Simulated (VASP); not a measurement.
A VASP calculation is set up with these files.

### POSCAR
```
SrSe
1
    0.0000000000     3.1200000000     3.1200000000
    3.1200000000     0.0000000000     3.1200000000
    3.1200000000     3.1200000000     0.0000000000
Sr Se
1 1
Direct
  0.0000000000   0.0000000000   0.0000000000
  0.5000000000   0.5000000000   0.5000000000
```

### INCAR
```
SYSTEM = SrSe
PREC = Accurate
ENCUT = 400
EDIFF = 1E-6
NELM = 100
ALGO = Normal
LREAL = .FALSE.
LASPH = .TRUE.
ISMEAR = 0
SIGMA = 0.05
GGA = PE
LMAXMIX = 4
LWAVE = .FALSE.
LCHARG = .FALSE.
ISIF = 2
LSORBIT = .TRUE.
MAGMOM = 0 0 0 0 0 0
GGA_COMPAT = .FALSE.
```

**KPOINTS**
```
Automatic mesh
0
Gamma
6 6 6
0 0 0
```

POTCAR, in this order: Sr_sv Se (PBE.64 set). Program: vasp_std.

The resulting files:

standard output:
```
 POSCAR found type information on POSCAR SrSe
 POSCAR found :  2 types and       2 ions
 Reading from existing POTCAR

 -----------------------------------------------------------------------------
|                                                                             |
|     EEEEEEE  RRRRRR   RRRRRR   OOOOOOO  RRRRRR      ###     ###     ###     |
|     E        R     R  R     R  O     O  R     R     ###     ###     ###     |
|     E        R     R  R     R  O     O  R     R     ###     ###     ###     |
|     EEEEE    RRRRRR   RRRRRR   O     O  RRRRRR       #       #       #      |
|     E        R   R    R   R    O     O  R   R                               |
|     E        R    R   R    R   O     O  R    R      ###     ###     ###     |
|     EEEEEEE  R     R  R     R  OOOOOOO  R     R     ###     ###     ###     |
|                                                                             |
|     ERROR: Noncollinear calculations require that VASP is compiled          |
|     without the flag -DNGXhalf and-DNGZhalf.                                |
|     You probably tried to run a noncollinear calculation                    |
|     (LNONCOLLINEAR=T) with the executable vasp_std. Use vasp_ncl            |
|     instead!                                                                |
|                                                                             |
|       ---->  I REFUSE TO CONTINUE WITH THIS SICK JOB ... BYE!!! <----       |
|                                                                             |
 -----------------------------------------------------------------------------
```

### Question
Read the log: what went wrong, and how is it fixed?

### Answer
The cause: LSORBIT needs the non-collinear program vasp_ncl. VASP stops with an error: ERROR: Noncollinear calculations require that VASP is compiled without the flag -DNGXhalf and-DNGZhalf. You probably tried to run a noncollinear calculation (LNONCOLLINEAR=T) with the executable vasp_std. Use vasp_ncl instead! ----> I REFUSE TO CONTINUE WITH THIS SICK JOB ... BYE!!! <---- To mend it, run vasp_ncl.

The mended run (PBE GGA with spin-orbit coupling, plane waves, VASP's PBE PAW potentials (set 64)) converges, and its OSZICAR ends with
```
   1 F= -.93677907E+01 E0= -.93677907E+01  d E =-.207206E-10  mag=    -0.0000    -0.0000    -0.0000
```

The compound is SrSe in the rock salt structure. The cell was not relaxed at this level.
